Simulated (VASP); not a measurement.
All values below come from PBE GGA, VASP's PBE PAW potentials (set 64) (plane waves; VASP).

The input files of a VASP run:

INCAR:
```
ALGO = Normal
DIPOL = 0.5 0.5 0.5
EDIFF = 1E-5
EDIFFG = -0.03
ENCUT = 450
GGA = PE
IBRION = 2
IDIPOL = 3
ISIF = 2
ISMEAR = 0
LASPH = .True.
LCHARG = .False.
LDIPOL = .True.
LMAXMIX = 4
LREAL = Auto
LWAVE = .True.
NELM = 100
NELMIN = 4
NSW = 120
PREC = Normal
SIGMA = 0.05
SYSTEM = SnO2(110) slab
```

**POSCAR**
```
SnO2(110) slab
1
    3.2414284937     0.0000000000     0.0000000000
    0.0000000000     6.8330202601     0.0000000000
    0.0000000000     0.0000000000    32.3726629599
O Sn
20 10
Direct
  0.0000000000   0.5000000000   0.2491212059
  0.0000000000   0.0000000000   0.3546758789
  0.5000000000   0.8147859382   0.2864084410
  0.5000000000   0.1852140618   0.2864084410
  0.0000000000   0.5000000000   0.3302665201
  0.0000000000   0.5000000000   0.4591509681
  0.5000000000   0.3026932414   0.3947665289
  0.5000000000   0.6973067586   0.3947665289
  0.0000000000   0.0000000000   0.4352641349
  0.0000000000   0.0000000000   0.5647358651
  0.5000000000   0.8071797696   0.5000000000
  0.5000000000   0.1928202304   0.5000000000
  0.0000000000   0.5000000000   0.5408490319
  0.0000000000   0.5000000000   0.6697334799
  0.5000000000   0.3026932414   0.6052334711
  0.5000000000   0.6973067586   0.6052334711
  0.0000000000   0.0000000000   0.6453241211
  0.5000000000   0.8147859382   0.7135915590
  0.5000000000   0.1852140618   0.7135915590
  0.0000000000   0.5000000000   0.7508787941
  0.0000000000   0.0000000000   0.2934328812
  0.5000000000   0.5000000000   0.2859137164
  0.0000000000   0.5000000000   0.3939872270
  0.5000000000   0.0000000000   0.3953095879
  0.0000000000   0.0000000000   0.5000000000
  0.5000000000   0.5000000000   0.5000000000
  0.0000000000   0.5000000000   0.6060127730
  0.5000000000   0.0000000000   0.6046904121
  0.0000000000   0.0000000000   0.7065671188
  0.5000000000   0.5000000000   0.7140862836
```

KPOINTS:
```
Automatic mesh
0
Gamma
6 3 1
0 0 0
```

POTCAR, in this order: O Sn_d (PBE.64 set). Program: vasp_std.

What VASP printed:

**OUTCAR**
```
 ion  position               nearest neighbor table
   1  0.000  0.500  0.249-  22 2.01  22 2.01
   2  0.000  0.000  0.355-  21 1.98  24 2.09  24 2.09
   3  0.500  0.815  0.286-  21 2.07  21 2.07  22 2.15
   4  0.500  0.185  0.286-  21 2.07  21 2.07  22 2.15
   5  0.000  0.500  0.330-  23 2.06  22 2.17  22 2.17
   6  0.000  0.500  0.459-  26 2.09  26 2.09  23 2.11
   7  0.500  0.303  0.395-  24 2.07  23 2.11  23 2.11
   8  0.500  0.697  0.395-  24 2.07  23 2.11  23 2.11
   9  0.000  0.000  0.435-  24 2.07  24 2.07  25 2.10
  10  0.000  0.000  0.565-  28 2.07  28 2.07  25 2.10
  11  0.500  0.807  0.500-  25 2.09  25 2.09  26 2.10
  12  0.500  0.193  0.500-  25 2.09  25 2.09  26 2.10
  13  0.000  0.500  0.541-  26 2.09  26 2.09  27 2.11
  14  0.000  0.500  0.670-  27 2.06  30 2.17  30 2.17
  15  0.500  0.303  0.605-  28 2.07  27 2.11  27 2.11
  16  0.500  0.697  0.605-  28 2.07  27 2.11  27 2.11
  17  0.000  0.000  0.645-  29 1.98  28 2.09  28 2.09
  18  0.500  0.815  0.714-  29 2.07  29 2.07  30 2.15
  19  0.500  0.185  0.714-  29 2.07  29 2.07  30 2.15
  20  0.000  0.500  0.751-  30 2.01  30 2.01
  21  0.000  0.000  0.293-   2 1.98   3 2.07   4 2.07   3 2.07   4 2.07  24 3.67  24 3.67
  22  0.500  0.500  0.286-   1 2.01   1 2.01   4 2.15   3 2.15   5 2.17   5 2.17
  23  0.000  0.500  0.394-   5 2.06   7 2.11   8 2.11   7 2.11   8 2.11   6 2.11
  24  0.500  0.000  0.395-   7 2.07   8 2.07   9 2.07   9 2.07   2 2.09   2 2.09  21 3.67  21 3.67
                            25 3.76  25 3.76
  25  0.000  0.000  0.500-  11 2.09  12 2.09  11 2.09  12 2.09   9 2.10  10 2.10  24 3.76  28 3.76
                            24 3.76  28 3.76
  26  0.500  0.500  0.500-   6 2.09  13 2.09   6 2.09  13 2.09  12 2.10  11 2.10
  27  0.000  0.500  0.606-  14 2.06  15 2.11  16 2.11  15 2.11  16 2.11  13 2.11
  28  0.500  0.000  0.605-  15 2.07  16 2.07  10 2.07  10 2.07  17 2.09  17 2.09  29 3.67  29 3.67
                            25 3.76  25 3.76
  29  0.000  0.000  0.707-  17 1.98  18 2.07  19 2.07  18 2.07  19 2.07  28 3.67  28 3.67
  30  0.500  0.500  0.714-  20 2.01  20 2.01  18 2.15  19 2.15  14 2.17  14 2.17
  LATTYP: Found a simple orthorhombic cell.
 ALAT       =     3.2414284937
 B/A-ratio  =     2.1080274556
 C/A-ratio  =     9.9871593721
 Subroutine PRICEL returns:
 Original cell was already a primitive cell.
 Subroutine GETGRP returns: Found  8 space group operations
The static configuration has the point symmetry D_2h.
The dynamic configuration has the point symmetry D_2h.
 Subroutine INISYM returns: Found  8 space group operations
 Subroutine IBZKPT returns following result:
 Found      8 irreducible k-points:

 Following reciprocal coordinates:
            Coordinates               Weight
  0.000000  0.000000  0.000000      1.000000
  0.166667  0.000000  0.000000      2.000000
  0.333333  0.000000  0.000000      2.000000
  0.500000  0.000000  0.000000      1.000000
  0.000000  0.333333  0.000000      2.000000
  0.166667  0.333333  0.000000      4.000000
  0.333333  0.333333  0.000000      4.000000
  0.500000  0.333333  0.000000      2.000000
   k-points           NKPTS =      8   k-points in BZ     NKDIM =      8   number of bands    NBANDS=    156
   number of dos      NEDOS =    301   number of ions     NIONS =     30
   total plane-waves  NPLWV = 108864
   dimension x,y,z NGX =    18 NGY =   36 NGZ =  168
   dimension x,y,z NGXF=    36 NGYF=   72 NGZF=  336
   ions per type =              20  10
   PREC   = normal    normal or accurate (medium, high low for compatibility)
   ISTART =      0    job   : 0-new  1-cont  2-samecut
   ICHARG =      2    charge: 1-file 2-atom 10-const
   ISPIN  =      1    spin polarized calculation?
   LNONCOLLINEAR =      F non collinear calculations
   LSORBIT =      F    spin-orbit coupling
   INIWAV =      1    electr: 0-lowe 1-rand  2-diag
   ENCUT  =  450.0 eV  33.07 Ry    5.75 a.u.   5.61 11.82 55.99*2*pi/ulx,y,z
   NELM   =    100;   NELMIN=  4; NELMDL= -5     # of ELM steps
   EDIFF  = 0.1E-04   stopping-criterion for ELM
   LREAL  =      T    real-space projection
   NLSPLINE    = F    spline interpolate recip. space projectors
...
```

### OSZICAR
```
...
DAV:   5    -0.183882688849E+03    0.42372E-06   -0.99242E-05  3140   0.569E-02
  10 F= -.18388269E+03 E0= -.18388269E+03  d E =-.355212E-02
       N       E                     dE             d eps       ncg     rms          rms(c)
DAV:   1    -0.183881131984E+03    0.15573E-02   -0.89753E-01  2572   0.249E+00    0.192E-01
DAV:   2    -0.183883322923E+03   -0.21909E-02   -0.24511E-02  3120   0.500E-01    0.752E-02
DAV:   3    -0.183883329030E+03   -0.61076E-05   -0.99504E-04  3228   0.108E-01    0.540E-02
DAV:   4    -0.183883317816E+03    0.11215E-04   -0.11100E-04  2988   0.516E-02    0.279E-02
DAV:   5    -0.183883319561E+03   -0.17452E-05   -0.35756E-05  2556   0.363E-02
  11 F= -.18388332E+03 E0= -.18388332E+03  d E =-.418283E-02
       N       E                     dE             d eps       ncg     rms          rms(c)
DAV:   1    -0.183881949617E+03    0.13682E-02   -0.18808E+00  2560   0.362E+00    0.264E-01
DAV:   2    -0.183886697034E+03   -0.47474E-02   -0.51210E-02  3044   0.684E-01    0.107E-01
DAV:   3    -0.183886631223E+03    0.65811E-04   -0.14615E-03  3356   0.133E-01    0.723E-02
DAV:   4    -0.183886612414E+03    0.18809E-04   -0.21380E-04  2964   0.540E-02    0.354E-02
DAV:   5    -0.183886620556E+03   -0.81421E-05   -0.81102E-05  2888   0.318E-02
  12 F= -.18388662E+03 E0= -.18388662E+03  d E =-.330100E-02
       N       E                     dE             d eps       ncg     rms          rms(c)
DAV:   1    -0.183884583632E+03    0.20288E-02   -0.16681E+00  2560   0.341E+00    0.248E-01
DAV:   2    -0.183888773264E+03   -0.41896E-02   -0.45228E-02  3040   0.640E-01    0.101E-01
DAV:   3    -0.183888712198E+03    0.61066E-04   -0.12948E-03  3332   0.126E-01    0.681E-02
DAV:   4    -0.183888693844E+03    0.18354E-04   -0.18938E-04  2976   0.507E-02    0.337E-02
DAV:   5    -0.183888700402E+03   -0.65587E-05   -0.72152E-05  2872   0.307E-02
  13 F= -.18388870E+03 E0= -.18388870E+03  d E =-.538084E-02
       N       E                     dE             d eps       ncg     rms          rms(c)
DAV:   1    -0.183873292260E+03    0.15402E-01   -0.66658E+00  2560   0.682E+00    0.496E-01
DAV:   2    -0.183890166858E+03   -0.16875E-01   -0.18220E-01  3032   0.128E+00    0.203E-01
DAV:   3    -0.183889917821E+03    0.24904E-03   -0.53446E-03  3364   0.257E-01    0.137E-01
DAV:   4    -0.183889830960E+03    0.86860E-04   -0.75455E-04  3084   0.100E-01    0.703E-02
DAV:   5    -0.183889844611E+03   -0.13651E-04   -0.27438E-04  3012   0.626E-02    0.204E-02
DAV:   6    -0.183889858660E+03   -0.14049E-04   -0.90181E-05  2868   0.364E-02    0.119E-02
DAV:   7    -0.183889862485E+03   -0.38257E-05   -0.63308E-06  1628   0.121E-02
  14 F= -.18388986E+03 E0= -.18388986E+03  d E =-.654292E-02
       N       E                     dE             d eps       ncg     rms          rms(c)
DAV:   1    -0.183884379718E+03    0.54789E-02   -0.30282E+00  2604   0.474E+00    0.344E-01
DAV:   2    -0.183892202619E+03   -0.78229E-02   -0.84867E-02  3208   0.932E-01    0.130E-01
DAV:   3    -0.183892274248E+03   -0.71629E-04   -0.25942E-03  3364   0.177E-01    0.948E-02
DAV:   4    -0.183892258071E+03    0.16177E-04   -0.27391E-04  3204   0.679E-02    0.489E-02
DAV:   5    -0.183892267159E+03   -0.90880E-05   -0.86936E-05  3056   0.436E-02
  15 F= -.18389227E+03 E0= -.18389227E+03  d E =-.240467E-02
       N       E                     dE             d eps       ncg     rms          rms(c)
DAV:   1    -0.183891843650E+03    0.41442E-03   -0.23547E-01  2628   0.132E+00    0.986E-02
DAV:   2    -0.183892450697E+03   -0.60705E-03   -0.66212E-03  3180   0.257E-01    0.354E-02
DAV:   3    -0.183892458797E+03   -0.81005E-05   -0.20771E-04  3348   0.491E-02    0.264E-02
DAV:   4    -0.183892459025E+03   -0.22763E-06   -0.19670E-05  1928   0.187E-02
  16 F= -.18389246E+03 E0= -.18389246E+03  d E =-.259654E-02
       N       E                     dE             d eps       ncg     rms          rms(c)
DAV:   1    -0.183892647080E+03   -0.18828E-03   -0.45561E-01  2544   0.181E+00    0.130E-01
DAV:   2    -0.183893778794E+03   -0.11317E-02   -0.12430E-02  2896   0.359E-01    0.514E-02
DAV:   3    -0.183893774049E+03    0.47451E-05   -0.31612E-04  3252   0.675E-02    0.341E-02
DAV:   4    -0.183893761792E+03    0.12256E-04   -0.44630E-05  2540   0.472E-02    0.125E-02
DAV:   5    -0.183893767376E+03   -0.55833E-05   -0.57938E-05  2652   0.313E-02
  17 F= -.18389377E+03 E0= -.18389377E+03  d E =-.130835E-02
       N       E                     dE             d eps       ncg     rms          rms(c)
DAV:   1    -0.183893854538E+03   -0.92746E-04   -0.11772E-01  2552   0.920E-01    0.681E-02
DAV:   2    -0.183894147725E+03   -0.29319E-03   -0.32343E-03  2876   0.179E-01    0.258E-02
DAV:   3    -0.183894146134E+03    0.15918E-05   -0.82032E-05  2960   0.349E-02    0.171E-02
DAV:   4    -0.183894143127E+03    0.30070E-05   -0.10664E-05  1772   0.280E-02
  18 F= -.18389414E+03 E0= -.18389414E+03  d E =-.168410E-02
       N       E                     dE             d eps       ncg     rms          rms(c)
DAV:   1    -0.183893208039E+03    0.93809E-03   -0.46575E-01  2552   0.183E+00    0.132E-01
DAV:   2    -0.183894354323E+03   -0.11463E-02   -0.12589E-02  2892   0.358E-01    0.511E-02
DAV:   3    -0.183894348343E+03    0.59805E-05   -0.32345E-04  3272   0.676E-02    0.340E-02
DAV:   4    -0.183894333574E+03    0.14768E-04   -0.44378E-05  2624   0.486E-02    0.123E-02
DAV:   5    -0.183894338955E+03   -0.53809E-05   -0.60540E-05  2752   0.325E-02
  19 F= -.18389434E+03 E0= -.18389434E+03  d E =-.187993E-02
       N       E                     dE             d eps       ncg     rms          rms(c)
DAV:   1    -0.183894223557E+03    0.11002E-03   -0.53541E-02  2552   0.622E-01    0.428E-02
DAV:   2    -0.183894361068E+03   -0.13751E-03   -0.14755E-03  2888   0.125E-01    0.187E-02
DAV:   3    -0.183894359860E+03    0.12086E-05   -0.37228E-05  2296   0.227E-02    0.119E-02
DAV:   4    -0.183894358327E+03    0.15330E-05   -0.62028E-06  1604   0.176E-02
  20 F= -.18389436E+03 E0= -.18389436E+03  d E =-.189930E-02
       N       E                     dE             d eps       ncg     rms          rms(c)
DAV:   1    -0.183894427202E+03   -0.67343E-04   -0.33796E-01  2528   0.157E+00    0.107E-01
DAV:   2    -0.183895264686E+03   -0.83748E-03   -0.90374E-03  2980   0.290E-01    0.407E-02
DAV:   3    -0.183895271821E+03   -0.71345E-05   -0.24254E-04  3272   0.491E-02    0.284E-02
DAV:   4    -0.183895269014E+03    0.28071E-05   -0.25987E-05  2268   0.211E-02
  21 F= -.18389527E+03 E0= -.18389527E+03  d E =-.910687E-03
       N       E                     dE             d eps       ncg     rms          rms(c)
DAV:   1    -0.183893669932E+03    0.16019E-02   -0.94675E-01  2528   0.262E+00    0.180E-01
DAV:   2    -0.183895953687E+03   -0.22838E-02   -0.24781E-02  2960   0.480E-01    0.676E-02
DAV:   3    -0.183895978855E+03   -0.25168E-04   -0.68432E-04  3352   0.834E-02    0.477E-02
DAV:   4    -0.183895975996E+03    0.28587E-05   -0.76215E-05  2764   0.351E-02
  22 F= -.18389598E+03 E0= -.18389598E+03  d E =-.161767E-02
       N       E                     dE             d eps       ncg     rms          rms(c)
DAV:   1    -0.183895993480E+03   -0.14625E-04   -0.17064E-01  2496   0.112E+00    0.799E-02
DAV:   2    -0.183896379672E+03   -0.38619E-03   -0.46321E-03  3084   0.246E-01    0.338E-02
DAV:   3    -0.183896371713E+03    0.79590E-05   -0.20880E-04  3408   0.647E-02    0.241E-02
DAV:   4    -0.183896358795E+03    0.12918E-04   -0.22438E-05  2268   0.428E-02    0.115E-02
DAV:   5    -0.183896355417E+03    0.33778E-05   -0.25464E-05  2440   0.420E-02
  23 F= -.18389636E+03 E0= -.18389636E+03  d E =-.379421E-03
```

### OUTCAR
```
------------------------ aborting loop because EDIFF is reached ----------------------------------------
  FORCE on cell =-STRESS in cart. coord.  units (eV):
  Direction    XX          YY          ZZ          XY          YZ          ZX
  --------------------------------------------------------------------------------------
  Total       -8.8969498      0.6480948     -2.4058251     -0.0000000      0.0000000      0.0000000
  in kB      -19.8803555      1.4481766     -5.3758489     -0.0000000      0.0000000      0.0000000
  external PRESSURE =      -7.9360092 kB  Pullay stress =       0.0000000 kB
  volume of cell :      717.01
      direct lattice vectors                 reciprocal lattice vectors
     3.241428494  0.000000000  0.000000000     0.308505957  0.000000000  0.000000000
     0.000000000  6.833020260  0.000000000     0.000000000  0.146348168  0.000000000
     0.000000000  0.000000000 32.372662960     0.000000000  0.000000000  0.030890261
 POSITION                                       TOTAL-FORCE (eV/Angst)
 -----------------------------------------------------------------------------------
      0.00000      3.41651      7.97927        -0.000000     -0.000000      0.005111
      0.00000      0.00000     11.48585        -0.000000     -0.000000     -0.015711
      1.62071      5.56834      9.18277         0.000000     -0.001629     -0.006712
      1.62071      1.26468      9.18277         0.000000      0.001629     -0.006712
      0.00000      3.41651     10.64111         0.000000      0.000000     -0.003627
      0.00000      3.41651     14.84861         0.000000      0.000000      0.017264
      1.62071      2.07846     12.77551         0.000000      0.009714     -0.012005
      1.62071      4.75456     12.77551         0.000000     -0.009714     -0.012005
      0.00000      0.00000     14.11258         0.000000      0.000000      0.000050
      0.00000      0.00000     18.26008         0.000000      0.000000     -0.000050
      1.62071      5.51589     16.18633         0.000000      0.008085      0.000000
      1.62071      1.31713     16.18633         0.000000     -0.008085      0.000000
      0.00000      3.41651     17.52405        -0.000000      0.000000     -0.017264
      0.00000      3.41651     21.73156        -0.000000      0.000000      0.003627
      1.62071      2.07846     19.59716         0.000000      0.009714      0.012005
      1.62071      4.75456     19.59716         0.000000     -0.009714      0.012005
      0.00000      0.00000     20.88681         0.000000      0.000000      0.015711
      1.62071      5.56834     23.18990         0.000000     -0.001629      0.006712
      1.62071      1.26468     23.18990         0.000000      0.001629      0.006712
      3.24143      3.41651     24.39339         0.000000      0.000000     -0.005111
      3.24143      0.00000      9.46649         0.000000      0.000000     -0.015183
      1.62071      3.41651      9.16917         0.000000      0.000000     -0.008448
      0.00000      3.41651     12.71672         0.000000     -0.000000     -0.004160
      1.62071      0.00000     12.83190         0.000000      0.000000     -0.013680
      0.00000      0.00000     16.18633         0.000000      0.000000      0.000000
      1.62071      3.41651     16.18633         0.000000      0.000000      0.000000
      0.00000      3.41651     19.65594         0.000000     -0.000000      0.004160
      1.62071      0.00000     19.54077         0.000000     -0.000000      0.013680
      0.00000      0.00000     22.90617        -0.000000     -0.000000      0.015183
      1.62071      3.41651     23.20349         0.000000      0.000000      0.008448
 -----------------------------------------------------------------------------------
    total drift:                                0.000000      0.000000     -0.000000
  FREE ENERGIE OF THE ION-ELECTRON SYSTEM (eV)
  ---------------------------------------------------
  free  energy   TOTEN  =      -183.8963554174 eV

  energy  without entropy=     -183.8963554174  energy(sigma->0) =     -183.89635542

 reached required accuracy - stopping structural energy minimisation
```
(Selected blocks of OUTCAR.)

**CONTCAR**
```
SnO2(110) slab
   1.00000000000000
     3.2414284937000000    0.0000000000000000    0.0000000000000000
     0.0000000000000000    6.8330202600999996    0.0000000000000000
     0.0000000000000000    0.0000000000000000   32.3726629598999978
  O               Sn
    20    10
Direct
     0.0000000000000000    0.5000000000000000    0.2464817599714885
     0.0000000000000000    0.0000000000000000    0.3548008634281484
     0.5000000000000000    0.8149158326142020    0.2836580439709250
     0.5000000000000000    0.1850841673857978    0.2836580439709250
     0.0000000000000000    0.5000000000000000    0.3287065427633950
     0.0000000000000000    0.5000000000000000    0.4586774399562248
     0.5000000000000000    0.3041781745301247    0.3946387002652302
     0.5000000000000000    0.6958218254698753    0.3946387002652302
     0.0000000000000000    0.0000000000000000    0.4359412699787137
     0.0000000000000000    0.0000000000000000    0.5640587300212867
     0.5000000000000000    0.8072399806486487    0.5000000000000000
     0.5000000000000000    0.1927600193513513    0.5000000000000000
     0.0000000000000000    0.5000000000000000    0.5413225600437753
     0.0000000000000000    0.5000000000000000    0.6712934572366052
     0.5000000000000000    0.3041781745301247    0.6053612997347698
     0.5000000000000000    0.6958218254698753    0.6053612997347698
     0.0000000000000000    0.0000000000000000    0.6451991365718516
     0.5000000000000000    0.8149158326142020    0.7163419560290749
     0.5000000000000000    0.1850841673857978    0.7163419560290749
     1.0000000000000000    0.5000000000000000    0.7535182400285116
     1.0000000000000000    0.0000000000000000    0.2924224340463334
     0.5000000000000000    0.5000000000000000    0.2832380634230180
     0.0000000000000000    0.5000000000000000    0.3928227474157823
     0.5000000000000000    0.0000000000000000    0.3963806003013257
     0.0000000000000000    0.0000000000000000    0.5000000000000000
     0.5000000000000000    0.5000000000000000    0.5000000000000000
     0.0000000000000000    0.5000000000000000    0.6071772525842178
     0.5000000000000000    0.0000000000000000    0.6036193996986744
     0.0000000000000000    0.0000000000000000    0.7075775659536665
     0.5000000000000000    0.5000000000000000    0.7167619365769821
```

### OUTCAR
```
 val. band max:       -0.3752806502   @ k =   0.3333   0.0000   0.0000

 cond. band min:       0.2330925095   @ k =   0.0000   0.0000   0.0000


 Fermi energy:        -0.1093194929

 k-point     1 :       0.0000    0.0000    0.0000
  band No.  band energies     occupation
      1     -22.1162      2.00000
      2     -22.1135      2.00000
      3     -21.7940      2.00000
      4     -21.7154      2.00000
      5     -21.5633      2.00000
      6     -21.4417      2.00000
      7     -21.4417      2.00000
      8     -21.4305      2.00000
      9     -21.4305      2.00000
     10     -21.4081      2.00000
     11     -21.4081      2.00000
     12     -21.3736      2.00000
     13     -21.3189      2.00000
     14     -21.3189      2.00000
     15     -21.2735      2.00000
     16     -21.1512      2.00000
     17     -21.0901      2.00000
     18     -21.0876      2.00000
     19     -21.0526      2.00000
     20     -21.0260      2.00000
     21     -20.9323      2.00000
     22     -20.9311      2.00000
     23     -20.9179      2.00000
     24     -20.8993      2.00000
     25     -20.8708      2.00000
     26     -20.8707      2.00000
     27     -20.7977      2.00000
     28     -20.7962      2.00000
     29     -20.7806      2.00000
     30     -20.7725      2.00000
     31     -20.7556      2.00000
     32     -20.7460      2.00000
     33     -20.7460      2.00000
     34     -20.7124      2.00000
     35     -20.7100      2.00000
     36     -20.7032      2.00000
     37     -20.6509      2.00000
     38     -20.6159      2.00000
     39     -20.6128      2.00000
     40     -20.5852      2.00000
     41     -20.5554      2.00000
     42     -20.5528      2.00000
     43     -20.1837      2.00000
     44     -20.1837      2.00000
     45     -20.1223      2.00000
     46     -20.1223      2.00000
     47     -20.1213      2.00000
     48     -20.1213      2.00000
     49     -20.0061      2.00000
     50     -20.0061      2.00000
     51     -19.3586      2.00000
...
```

At this cut-off the stress carries a Pulay error, which pulls relaxed volumes low. Unless said otherwise, spin-orbit coupling is left out, though it shifts the bands of the heavy elements here.

The cell is a thin slab with vacuum, built from SnO2 (rutile): (110) face.
